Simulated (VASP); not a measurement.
InBiO4:

```
In Bi O
1.0
     3.13814   -2.93700    0.00000
     3.13814    2.93700    0.00000
    -2.73376    0.00000    5.26845
In Bi O
1 1 4
Cartesian
  1.7713 -0.2468 2.6342
  3.1381 1.5542 0.0000
  0.3870 1.5622 3.1782
  1.6919 -0.0048 0.4739
  1.8506 -0.0048 4.7945
  3.1556 1.5622 2.0903
```

The cell was built by a generator and needn't be a form met in nature.

* Program: VASP 6.6.1
* Task: relaxation of cell and atoms
* Functional: PBE
* Potentials or basis: VASP PAW PBE potentials, release 64 (In_d, Bi_d, O)
* Cutoff: 520 eV
* k mesh: 8 × 8 × 6
* Occupations: gaussian, width 0.1 eV
* Spin: no spin polarisation

At the start: pressure -2.1 GPa; volume 16.19 Å³/atom.

Problem. How do energy, volume and symmetry change on relaxing?

Solution. Over 34 steps the energy falls by 44.7 meV/atom and the volume is 15.88 Å³/atom (-1.9 %); space group I-4m2 (No. 119, to 0.05 Å).

The path:
| step | energy change (eV) | largest force (eV/Å) | pressure (GPa) | volume (Å³) |
| --- | --- | --- | --- | --- |
| 1 | 0.0000 | 0.9132 | -2.14 | 97.12 |
| 2 | -0.1088 | 0.7496 | 0.68 | 94.09 |
| 3 | -0.1242 | 0.6025 | 2.49 | 92.54 |
| 4 | -0.1685 | 0.5375 | -0.02 | 94.30 |
| 5 | -0.1685 | 0.5353 | 0.01 | 94.29 |
| 6 | -0.2123 | 0.3337 | -0.57 | 95.22 |
| 7 | -0.2250 | 0.3659 | -0.96 | 95.99 |
| 8 | -0.2514 | 0.2425 | 0.55 | 94.87 |
| 9 | -0.2528 | 0.2561 | 1.01 | 94.54 |
| 10 | -0.2597 | 0.2362 | -0.67 | 95.60 |
| 11 | -0.2621 | 0.1878 | -0.13 | 95.24 |
| 12 | -0.2654 | 0.0778 | -0.03 | 95.27 |
| 13 | -0.2654 | 0.0842 | -0.03 | 95.28 |
| 14 | -0.2664 | 0.0467 | 0.12 | 95.24 |
| 15 | -0.2664 | 0.0476 | 0.12 | 95.24 |
| 16 | -0.2670 | 0.0360 | -0.14 | 95.43 |
| 17 | -0.2670 | 0.0368 | -0.19 | 95.46 |
| 18 | -0.2674 | 0.0269 | 0.00 | 95.27 |
| 19 | -0.2674 | 0.0329 | 0.03 | 95.26 |
| 20 | -0.2676 | 0.0139 | 0.04 | 95.25 |
| 21 | -0.2677 | 0.0285 | 0.06 | 95.25 |
| 22 | -0.2678 | 0.0189 | -0.08 | 95.35 |
| 23 | -0.2678 | 0.0233 | -0.16 | 95.42 |
| 24 | -0.2679 | 0.0211 | -0.15 | 95.41 |
| 25 | -0.2681 | 0.0170 | -0.11 | 95.38 |
| 26 | -0.2682 | 0.0360 | -0.02 | 95.31 |
| 27 | -0.2682 | 0.0317 | -0.03 | 95.33 |
| 28 | -0.2683 | 0.0209 | 0.00 | 95.29 |
| 29 | -0.2683 | 0.0241 | 0.05 | 95.24 |
| 30 | -0.2684 | 0.0139 | 0.01 | 95.27 |
| 31 | -0.2684 | 0.0152 | -0.04 | 95.30 |
| 32 | -0.2684 | 0.0121 | -0.01 | 95.29 |
| 33 | -0.2684 | 0.0145 | 0.01 | 95.28 |
| 34 | -0.2685 | 0.0063 | 0.00 | 95.29 |

Final structure:
```cif
data_structure
_symmetry_space_group_name_H-M 'P 1'
_symmetry_Int_Tables_number 1
_cell_length_a 4.2049
_cell_length_b 4.2049
_cell_length_c 6.1549
_cell_angle_alpha 109.967
_cell_angle_beta 109.967
_cell_angle_gamma 90.008
_cell_volume 95.29
loop_
_atom_site_label
_atom_site_type_symbol
_atom_site_fract_x
_atom_site_fract_y
_atom_site_fract_z
_atom_site_occupancy
In1 In 0.49945 0.50055 0.50000 1
Bi1 Bi 0.24960 0.75040 0.00000 1
O1 O 0.05379 0.55473 0.60862 1
O2 O 0.29297 0.29391 0.08694 1
O3 O 0.70609 0.70703 0.91306 1
O4 O 0.44527 0.94621 0.39138 1
```

The PBE cell relaxation behind this (6 atoms in its input) took 19 min of wall time on 4 MPI ranks of Intel Xeon Platinum 8259CL (Skylake/Cascade Lake). Command: `mpirun -np 4 vasp_std > vasp.out`. The host was shared with other jobs, which can slow a run.
